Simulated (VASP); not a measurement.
An input for the unnamed code (written as the equivalent of a VASP run, and not itself run):

Unnamed-code input:
```yaml
crystal:
  lattice:
    - [0.0000000, 3.1346523, 3.1346523]
    - [3.1346523, 0.0000000, 3.1346523]
    - [3.1346523, 3.1346523, 0.0000000]
  atoms:
    - { symbol: Hg, position: [1.0000000, 0.0000000, 0.0000000] }
    - { symbol: Se, position: [0.2819015, 0.2819015, 0.2180985] }
kpoints:
  mp_grid: { grid: [10, 10, 10] }
hamiltonian:
  xc: pbe
  pseudopotentials: { kind: paw }
scf:
  occupations: { method: methfessel_paxton, width: 0.1 }
  max_iter: 100
output: { forces: true, stress: true, eigenvalues: true }
```

Q: Write the VASP files for the same calculation (PBE).

A: This is not unique; one that fits is 
File POSCAR:
```
HgSe
1
   -0.0000000000     3.1346522987     3.1346522987
    3.1346522987    -0.0000000000     3.1346522987
    3.1346522987     3.1346522987    -0.0000000000
Hg Se
1 1
Direct
  1.0000000000   0.0000000000   0.0000000000
  0.2819014648   0.2819014648   0.2180985352
```

INCAR:
```
! general
SYSTEM =HgSe
PREC   =Accurate
ENCUT  =480
LREAL  =.False.   ! projection in real space or not
LASPH  =.True.

! electronic loop
EDIFF  =1E-7   ! SCF stop (eV)
NELM   =100   ! most electronic steps
ALGO   =Normal   ! blocked Davidson
LMAXMIX=6

! smearing
ISMEAR =1   ! Methfessel-Paxton
SIGMA  =0.1

! functional
GGA    =PE   ! PBE

! ions
ISIF   =2   ! forces and stress, cell fixed

! output
LWAVE  =.False.
LCHARG =.False.
```

KPOINTS:
```
K-points
0
gamma
  10 10 10
```

POTCAR, in this order: Hg Se (PBE.64 set). Program: vasp_std.

Limits of the translation: each code has its own PAW files, so the cut-off isn't converted (ENCUT is set for VASP's; basis.ecutwfc is left out, and the unnamed code then takes the one that its files recommend); the unnamed code stops its SCF on the density residual and VASP on the energy change (EDIFF).

The compound is HgSe in the zinc blende structure. This cell was strained or had an atom moved on purpose.
